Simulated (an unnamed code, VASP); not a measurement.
# Two plane-wave programs on NaHfIr2

INCAR

```
ALGO = Normal ; EDIFF = 1E-6
EDIFFG = -0.04 ; ENCUT = 600
GGA = PE ; IBRION = 2
ISIF = 3 ; ISMEAR = 0
LASPH = True ; LCHARG = False
LREAL = False ; LWAVE = False
NELM = 100 ; NSW = 90
PREC = Accurate ; SIGMA = 0.1
```

Contents of KPOINTS:

```
k-points
0
Gamma
  6 6 6
```

File POSCAR:

```
NaHfIr2
1.0
   -2.3194838500      2.3194838500      2.3784895600
    2.3194838500     -2.3194838500      2.3784895600
    2.3194838500      2.3194838500     -2.3784895600
Na Hf Ir
1 1 2
Direct
    0.5000000000      0.5000000000      0.0000000000
    0.0000000000      0.0000000000      0.0000000000
    0.5000000000      0.0000000000      0.5000000000
    0.0000000000      0.5000000000      0.5000000000
```

Input for the unnamed code:

```yaml
crystal:
  lattice:
    - [-2.31948385, 2.31948385, 2.37848956]
    - [2.31948385, -2.31948385, 2.37848956]
    - [2.31948385, 2.31948385, -2.37848956]
  atoms:
    - { symbol: Na, position: [0.5, 0.5, 0.0] }
    - { symbol: Hf, position: [0.0, 0.0, 0.0] }
    - { symbol: Ir, position: [0.5, 0.0, 0.5] }
    - { symbol: Ir, position: [0.0, 0.5, 0.5] }
basis:
  ecutwfc: 420
kpoints:
  mp_grid: { grid: [6, 6, 6] }
hamiltonian:
  xc: pbe
scf:
  occupations: { method: gaussian, width: 0.1 }
  lower_state_search: "off"
output:
  forces: true
  stress: true
  eigenvalues: true
relax:
  adjacent_minimum: "off"
  f_tol: 0.04
  max_steps: 70
  cell: { stress_tol: 0.4 }
```

Alike in both runs: task relaxation of cell and atoms; functional PBE; k mesh 6 × 6 × 6; occupations gaussian, width 0.1 eV; no spin polarisation.

|  | VASP | unnamed code |
| --- | --- | --- |
| version | VASP 6.6.1 | unnamed code |
| potentials or method | VASP PAW PBE potentials, release 64 (Na_pv, Hf_pv, Ir) | scalar-relativistic, plane waves, PAW |
| plane-wave cutoff (eV) | 600 | 420 |
| valence electrons in the cell | 35 | 69 |

VASP gave:

* gap on the k mesh at the Fermi level, each at its own relaxed structure (eV): none
* relaxed volume (Å³/atom): 18.71
* relaxed cell length with the largest relative difference (Å): 4.598
* energy change over the relaxation (meV/atom): -1499

**Question.** What did the unnamed code give for the same quantities?

**Answer.** gap on the k mesh at the Fermi level, each at its own relaxed structure (eV): none; relaxed volume (Å³/atom): 18.80; relaxed cell length with the largest relative difference (Å): 4.605; energy change over the relaxation (meV/atom): -1520.

A gap of «none» marks a metal or a gap that the smearing closes. The two sets of potentials don't hold the same shells in valence.

Caveats: the volume moved by over 15 % (VASP). Spin-orbit coupling is left out, which matters for the levels of Hf, Ir.

Time and hardware:

- unnamed code: 28 s of wall time on 1 thread of an AMD EPYC 7R13 (Zen 3), started by `dft run input.yaml --threads 1 --pin off --max-ram 2560MiB --backend cpu --events-out ev --progress --plain --runs-dir out`.

Each run was timed once on a host shared with other jobs, which can slow it. The unnamed code's time covers its whole relaxation, of 9 steps. The unnamed code was a development build. These times show the scale of the cost.
